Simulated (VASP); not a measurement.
Consider the following.

```yaml
crystal:
  lattice:
    - [0.00000, 2.29490, 2.29490]
    - [2.29490, 0.00000, 2.29490]
    - [2.29490, 2.29490, 0.00000]
  atoms:
    - { symbol: B, position: [0.00000, 0.00000, 0.00000] }
    - { symbol: P, position: [0.25000, 0.25000, 0.25000] }
```

Computed with TPSS meta-GGA, VASP's PBE PAW potentials (set 64) (plane waves; VASP). Numerical set-up: 520 eV cut-off, 10×10×10 Γ-centred mesh, Gaussian smearing of 0.050 eV, potentials B P.

**Question.** The job: BP (zinc blende), 2 atoms, TPSS, static run, 520 eV, 10×10×10 Γ-centred mesh. Roughly how much core time does it take on a busy server core?

**Answer.** About 70 core-seconds (one run on a shared machine, a rough figure). It had 47 irreducible k-points, 8 bands, up to 666 plane waves and 41 electronic steps.

The compound is BP in the zinc blende structure. This cell is one point of a volume scan, at 1.03 of the reference volume.
